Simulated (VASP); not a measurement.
Entries from a set of simulations; values are calculated unless marked as measured.

**Mo(100), as cut: electronic structure**

The cell holds 7 atoms: 7 Mo. Its edges and angles: a = 3.150 Å, b = 3.150 Å, c = 27.450 Å, α = 90.0°, β = 90.0°, γ = 90.0°. Vacuum lies along c.

```
Mo
1.0
     3.15000    0.00000    0.00000
     0.00000    3.15000    0.00000
     0.00000    0.00000   27.45000
Mo
7
Direct
  0.00000 0.00000 0.32787
  0.50000 0.50000 0.38525
  0.00000 0.00000 0.44262
  0.50000 0.50000 0.50000
  0.00000 0.00000 0.55738
  0.50000 0.50000 0.61475
  0.00000 0.00000 0.67213
```

| Property | Result |
| --- | --- |
| method | PBE; plane waves and PAW (Mo) (and 1 further level or step) |
| program | VASP 6.6.1 |
| settings of one run | field 0.05, PAW datasets (Mo), PAW release PBE 64, 16×16×1 k-mesh, ENCUT 300 eV, ISMEAR -1, SIGMA 0.1 eV |
| notes | The cell in the plane was kept as given and was not relaxed here. |
| work function of the clean slab | 3.97 eV |
| polarisability per area of the slab or monolayer | 1.10 Å |

The work function is 3.97 eV at both faces. No atom was relaxed.

Wall times in the study that this comes from, which may hold more runs than are used here (VASP, PBE, Mo, 7 atoms, k-mesh 16×16×1, cutoff 300 eV), all on 2 MPI ranks of Intel Xeon Platinum 8488C (Sapphire Rapids), shared host:

| run | runs | wall time |
| --- | --- | --- |
| SCF, bands and DOS | 1 | 2.3 min |
| SCF | 2 | 2.1 to 2.2 min each |

[Lines on the potential files, build, host, timing and source positions are cut from VASP's logs without a mark.]

[Logs are printed without paths, hosts, clocks, repeated set-up lines and the standing remarks that a program may print on its own settings, such as how far it seeks lower states.]

[Hosts, paths, dates, database ids (printed as entryN), source tags and the programs' standing remarks are cut or masked in the printed files.]

[Runs that stopped without an error message from VASP are left out.]

[In band tables of VASP the shares of atoms and orbitals are scaled to a sum of 1 inside the atoms' spheres.]
